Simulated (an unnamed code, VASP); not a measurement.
# Cross-check of SnO2 (amorphous SnO2) between VASP and the unnamed code, part 2 of 2

One calculation is typed for both programs; each brings its own data sets. How far apart do they land? Of the first pair: The structure shown is the start of the unnamed-code relaxation below; VASP solves that cell, so the two are compared at the walk's first step.

VASP 6.6.1 and the unnamed code.

So far. Step 3 (VASP: single point, r2SCAN, start cell, pair 1): The run ends at a pressure of 1.03 GPa, with forces up to 0.46 eV/Å.

## Step 4: Comparison

Known differences besides the potentials themselves: VASP keeps PBE cores, the unnamed code makes them for the functional; the cutoff is 500 eV in the unnamed code and 580 eV in VASP (PREC = Accurate, projectors in real space). Total energies have different zeros and are not compared.

Forces on 10 of the 72 atoms, those with the largest forces and the largest differences (eV/Å; atoms numbered as in POSCAR):

| atom | unnamed code x, y, z | VASP x, y, z |
| --- | --- | --- |
| Sn5 | -0.248, 0.085, -0.326 | -0.265, 0.086, -0.336 |
| Sn7 | 0.097, -0.260, -0.271 | 0.103, -0.313, -0.286 |
| Sn8 | -0.146, -0.235, 0.207 | -0.136, -0.249, 0.259 |
| Sn12 | 0.209, 0.252, -0.190 | 0.209, 0.273, -0.175 |
| Sn16 | -0.393, -0.039, -0.035 | -0.387, 0.070, -0.054 |
| Sn22 | -0.252, -0.291, -0.085 | -0.233, -0.268, -0.086 |
| O37 | 0.177, -0.050, 0.044 | 0.300, -0.038, 0.059 |
| O42 | 0.155, 0.148, -0.025 | 0.103, 0.072, 0.098 |
| O47 | 0.294, -0.051, 0.258 | 0.337, -0.155, 0.274 |
| O60 | 0.051, -0.144, -0.091 | 0.066, -0.195, -0.225 |

The forces differ by 33 meV/Å r.m.s., which is 28.0 % of the r.m.s. force of 0.116 eV/Å (both taken over all components).

## Step 5: unnamed code: relaxation, r2SCAN

This run makes the geometry at which the two programs are then compared.

The structure compared here is the end of the unnamed-code relaxation.

This is the run of step 2 again, met here at its other cell.

## Step 6: VASP: single point, r2SCAN, relaxed atoms in a fixed cell, pair 2

The same cell, functional, mesh and smearing now go to VASP, with its own data sets.

INCAR reads:

```
SYSTEM = SnO2
PREC = Accurate
ENCUT = 660
EDIFF = 1E-06
NELM = 120
ISMEAR = -1
SIGMA = 0.05
LREAL = Auto
ALGO = Normal
METAGGA = R2SCAN
LASPH = .TRUE.
NBANDS = 368
LORBIT = 11
LWAVE = .FALSE.
LCHARG = .FALSE.
ISIF = 2
GGA_COMPAT = .FALSE.
EFERMI = MIDGAP
LMIXTAU = .TRUE.
NCORE = 2
```

POSCAR reads:

```
SnO2
1.0
    9.6740300000      0.1152200000      0.1369200000
    0.1162300000      9.7750000000     -0.2648300000
    0.1342700000     -0.2634600000      9.9031800000
Sn O
24 48
Direct
    0.7327900000      0.6733100000      0.3336900000
    0.0455800000      0.2226300000      0.4250600000
    0.5187100000      0.1702900000      0.0734700000
    0.7655400000      0.4722300000      0.5784600000
    0.2435900000      0.7001300000      0.3540100000
    0.4761700000      0.7178000000      0.5979700000
    0.9911800000      0.1993700000      0.9450400000
    0.1944800000      0.4633000000      0.7613400000
    0.2149400000      0.0411700000      0.1745900000
    0.5777800000      0.9991900000      0.4812600000
    0.8176200000      0.0184900000      0.2345100000
    0.9972400000      0.7272300000      0.1115500000
    0.8264400000      0.5313500000      0.9405200000
    0.0013300000      0.6887000000      0.6444900000
    0.2725300000      0.8289900000      0.8885900000
    0.3682600000      0.2866800000      0.4374900000
    0.4941600000      0.8572800000      0.1370200000
    0.1955900000      0.9851400000      0.5983800000
    0.4622500000      0.5408300000      0.0646800000
    0.1188500000      0.4290000000      0.1820800000
    0.7996600000      0.9259200000      0.8835200000
    0.8124700000      0.1397100000      0.6289200000
    0.5183500000      0.3820400000      0.7773900000
    0.7536600000      0.3721800000      0.2078200000
    0.8704600000      0.5493100000      0.7461400000
    0.6016100000      0.9581600000      0.2751400000
    0.3701000000      0.9979600000      0.0335900000
    0.3549000000      0.3595800000      0.6428700000
    0.6341300000      0.9579200000      0.0100200000
    0.3747600000      0.1734300000      0.2329700000
    0.8516700000      0.7406700000      0.9696100000
    0.7018100000      0.1777700000      0.1817300000
    0.3538000000      0.4675000000      0.8936500000
    0.8983400000      0.8540400000      0.7174500000
    0.6199500000      0.5180700000      0.9217700000
    0.3939600000      0.9147300000      0.5442200000
    0.5450000000      0.2038200000      0.4691000000
    0.0770000000      0.3103500000      0.8072200000
    0.8406200000      0.3393000000      0.0069900000
    0.8595900000      0.8187400000      0.2504700000
    0.5492600000      0.3757100000      0.1441400000
    0.6559000000      0.0179300000      0.6672500000
    0.4442200000      0.7872800000      0.7805600000
    0.0369400000      0.0609900000      0.2858800000
    0.1351200000      0.8652000000      0.0584300000
    0.8625200000      0.6320200000      0.4943800000
    0.3750000000      0.6070400000      0.4626400000
    0.5066200000      0.2173900000      0.8880100000
    0.1328900000      0.8014700000      0.5174200000
    0.2392900000      0.1341000000      0.4719400000
    0.1451100000      0.2267500000      0.0788600000
    0.6986200000      0.3166900000      0.6941500000
    0.9102900000      0.0234400000      0.0437100000
    0.1541900000      0.6787100000      0.8026600000
    0.3106300000      0.8721900000      0.2700800000
    0.7832700000      0.0583800000      0.4323400000
    0.8570900000      0.1130800000      0.8218200000
    0.1869500000      0.9861000000      0.7967300000
    0.9518400000      0.3356500000      0.2670200000
    0.1091600000      0.5162100000      0.5922800000
    0.2986200000      0.5309800000      0.1934500000
    0.0445200000      0.5358400000      0.0187400000
    0.6839200000      0.4727100000      0.3832900000
    0.5771500000      0.5460700000      0.6500200000
    0.0684800000      0.6330500000      0.2762100000
    0.5638100000      0.6775500000      0.2037800000
    0.0135600000      0.0863700000      0.5769100000
    0.8116700000      0.5639000000      0.1613400000
    0.6278700000      0.7868600000      0.4791400000
    0.8904200000      0.3080300000      0.5316700000
    0.3864500000      0.7262800000      0.0230800000
    0.1904900000      0.3603500000      0.3652200000
```

KPOINTS reads:

```
Automatic mesh
0
Gamma
1 1 1
0 0 0
```

Potentials, in the order of the species: Sn_d and O (PBE family, release 64).

Started as:

```sh
> mpirun -np 8 vasp_gam
```

Numbers of over 12 decimals in the logs are rounded to 6 here.

The log of the run:

```text
[banner, memory and clock lines left out]
running    8 mpi-ranks, on    1 nodes
[...]
[... a notice as in an earlier step ...]

 LDA part: xc-table for (None), standard interpolation
 POSCAR, INCAR and KPOINTS ok, starting setup
[...]
entering main loop
       N       E                     dE             d eps       ncg     rms          rms(c)
DAV:   1     0.196511297328E+05    0.19651E+05   -0.28337E+05   736   0.357E+03
DAV:   2     0.419281575403E+04   -0.15458E+05   -0.14759E+05   736   0.114E+03
DAV:   3    -0.388881712509E+03   -0.45817E+04   -0.42906E+04   752   0.432E+02
DAV:   4    -0.117653765129E+04   -0.78766E+03   -0.76395E+03   856   0.183E+02
[...]
DAV:  22    -0.995621837049E+03   -0.50954E-04   -0.10006E-05   688   0.110E-02    0.462E-03
DAV:  23    -0.995621870362E+03   -0.33313E-04   -0.11294E-05   712   0.887E-03    0.211E-03
DAV:  24    -0.995621869467E+03    0.89513E-06   -0.28172E-06   584   0.650E-03
   1 F= -.99562187E+03 E0= -.99562178E+03  d E =-.172429E-03
```

Parts of OUTCAR (step 6):

```text
 POSITION                                       TOTAL-FORCE (eV/Angst)
 -----------------------------------------------------------------------------------
      7.21210      6.57812      3.22661         0.025301      0.048026      0.009551
      0.52389      2.06947      4.15673         0.028847      0.027980      0.015223
      5.04767      1.70499      0.75351         0.001604     -0.051929     -0.020028
      7.53841      4.55185      5.70835         0.009217     -0.014924     -0.021942
      2.48541      6.77857      3.35376         0.002707     -0.003675     -0.012062
      4.77020      6.91382      5.79691         0.011716     -0.019288      0.013979
      9.73877      1.81407      9.44181         0.008613     -0.054557      0.007044
      2.03748      4.35058      7.44362         0.007741      0.017840      0.060982
      2.10756      0.38120      1.74752        -0.041299      0.016088      0.032957
      5.77022      9.70686      4.58050        -0.012671     -0.018241     -0.033366
      7.94332      0.21316      2.42945         0.072742      0.026237      0.007981
      9.74683      7.19419      1.04865        -0.019679      0.018872      0.007465
      8.18305      5.04138      9.28658         0.016192     -0.012931     -0.009942
      0.17945      6.56240      6.20029        -0.017869      0.037502     -0.011538
[...]
-----------------------------------------------------------------------------------
    total drift:                               -0.026228      0.011468     -0.005350

  FREE ENERGIE OF THE ION-ELECTRON SYSTEM (eV)
  ---------------------------------------------------
  free  energy   TOTEN  =      -995.6218694673 eV

  energy  without entropy=     -995.6216970382  energy(sigma->0) =     -995.62178325
```

The run ends at a pressure of 0.86 GPa, with forces up to 0.19 eV/Å.

## Step 7: Side by side

What differs besides the data sets and the points named for the pairs above, as far as they apply: the cutoff is 500 eV in the unnamed code and 660 eV in VASP (PREC = Accurate, projectors in real space). Total energies have different zeros and are not compared.

The two programs side by side:

| quantity | unnamed code | VASP | difference |
| --- | --- | --- | --- |
| pressure (GPa) | 0.02 | 0.86 | -0.84 |
| gap on the k mesh (eV) | 0.969 | 0.950 | +0.019 |

Forces on 7 of the 72 atoms, those with the largest forces and the largest differences (eV/Å; atoms numbered as in POSCAR):

| atom | unnamed code x, y, z | VASP x, y, z |
| --- | --- | --- |
| Sn16 | 0.012, 0.022, -0.002 | 0.020, 0.135, -0.020 |
| Sn21 | -0.017, 0.000, -0.011 | -0.072, -0.005, -0.058 |
| O37 | -0.007, 0.016, 0.004 | 0.111, 0.026, 0.018 |
| O42 | -0.009, -0.014, 0.034 | -0.063, -0.090, 0.155 |
| O47 | 0.004, 0.003, -0.008 | 0.038, -0.100, 0.000 |
| O58 | 0.008, 0.000, 0.000 | -0.028, 0.061, 0.071 |
| O60 | 0.011, -0.003, 0.002 | 0.018, -0.052, -0.125 |

The forces differ by 32 meV/Å r.m.s., where the r.m.s. force is 0.012 eV/Å in the unnamed code and 0.035 eV/Å in VASP: the atoms lie near their places of rest in the unnamed code, so a percentage would say little (all taken over all components). A gap on the mesh is an upper bound, since the band edges may lie between its points.

## Step 8: Summary of results

| Item | Value |
| --- | --- |
| r.m.s. force difference (single point, r2SCAN, start cell, pair 1) | 33 meV/Å |
| r.m.s. force difference (single point, r2SCAN, relaxed atoms in a fixed cell, pair 2) | 32 meV/Å |
| difference in pressure (single point, r2SCAN, relaxed atoms in a fixed cell, pair 2) | -0.84 GPa |

What this shows: The r.m.s. force difference is 33 meV/Å (single point, r2SCAN, start cell, pair 1), beyond the 12 meV/Å picked in this series as the mark of a large difference. What causes the difference of the single point, r2SCAN, start cell, pair 1 pair stays open here. What causes the difference of the single point, r2SCAN, relaxed atoms in a fixed cell, pair 2 pair stays open here. Such differences can come from data sets, numerical settings and the points named under the comparisons, not from the functional's error against experiment.

[Lines on the potential files, build, host, timing and source positions are cut from VASP's logs without a mark.]

[Logs are printed without paths, hosts, clocks, repeated set-up lines and the standing remarks that a program may print on its own settings, such as how far it seeks lower states.]

[Hosts, paths, dates, database ids (printed as entryN), source tags and the programs' standing remarks are cut or masked in the printed files.]

[VASP runs that did not converge can be left out without a line of their own.]
